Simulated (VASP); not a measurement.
OSZICAR of a VASP run on CdI2 (1T layered):

**OSZICAR**
```
       N       E                     dE             d eps       ncg     rms          rms(c)
DAV:   1     0.145210988522E+03    0.14521E+03   -0.10268E+04  1360   0.107E+03
DAV:   2    -0.880297670651E-01   -0.14530E+03   -0.14264E+03  1711   0.262E+02
DAV:   3    -0.736872402600E+01   -0.72807E+01   -0.72717E+01  1593   0.614E+01
DAV:   4    -0.747494385384E+01   -0.10622E+00   -0.10621E+00  2113   0.668E+00
DAV:   5    -0.747555614701E+01   -0.61229E-03   -0.61229E-03  1749   0.426E-01    0.796E+00
RMM:   6    -0.720169743442E+01    0.27386E+00   -0.53559E-01  1360   0.475E+00    0.627E+00
RMM:   7    -0.717414150948E+01    0.27556E-01   -0.22535E-01  1360   0.235E+00    0.153E+00
RMM:   8    -0.716867502441E+01    0.54665E-02   -0.16596E-02  1360   0.898E-01    0.422E-01
RMM:   9    -0.716845125786E+01    0.22377E-03   -0.32876E-03  1360   0.326E-01    0.167E-01
RMM:  10    -0.716842954425E+01    0.21714E-04   -0.35029E-04  1370   0.170E-01    0.330E-02
RMM:  11    -0.716843317079E+01   -0.36265E-05   -0.74369E-05  1265   0.709E-02
   1 F= -.71684332E+01 E0= -.71684332E+01  d E =-.716843E+01
       N       E                     dE             d eps       ncg     rms          rms(c)
DAV:   1    -0.717055891965E+01   -0.21294E-02   -0.11586E-01  1581   0.153E+00    0.173E-01
RMM:   2    -0.717093069518E+01   -0.37178E-03   -0.41601E-03  1320   0.341E-01    0.648E-02
RMM:   3    -0.717096229186E+01   -0.31597E-04   -0.35711E-04  1164   0.131E-01    0.407E-02
RMM:   4    -0.717096461192E+01   -0.23201E-05   -0.64127E-05  1157   0.602E-02
   2 F= -.71709646E+01 E0= -.71709646E+01  d E =-.253144E-02
       N       E                     dE             d eps       ncg     rms          rms(c)
DAV:   1    -0.717153533463E+01   -0.57304E-03   -0.53766E-01  1372   0.328E+00    0.364E-01
RMM:   2    -0.717323554006E+01   -0.17002E-02   -0.19211E-02  1350   0.760E-01    0.133E-01
RMM:   3    -0.717339346854E+01   -0.15793E-03   -0.17510E-03  1246   0.298E-01    0.887E-02
RMM:   4    -0.717340307524E+01   -0.96067E-05   -0.29699E-04  1164   0.135E-01    0.285E-02
RMM:   5    -0.717340827444E+01   -0.51992E-05   -0.59643E-05  1082   0.605E-02
   3 F= -.71734083E+01 E0= -.71734083E+01  d E =-.497510E-02
```

### Question
Which electronic solver shows in the log?

### Answer
It is blocked Davidson (ALGO = Normal, or the opening steps of other solvers) and then RMM-DIIS (ALGO = Fast or VeryFast). The INCAR had ALGO = Fast.

### Question
Can the final energy be trusted as converged?

### Answer
The calculation finished and met its thresholds. It stopped with EDIFF = 1E-5, NELM = 100, NSW = 20 and EDIFFG = -0.03 after 3 ionic steps (LDA (Ceperley-Alder, Perdew-Zunger), plane waves, VASP's LDA PAW potentials (set 64)).

The compound is CdI2 in the 1T layered structure. This run relaxes the ions in a fixed cell. Symmetry was kept, so distortions that lower it aren't found.
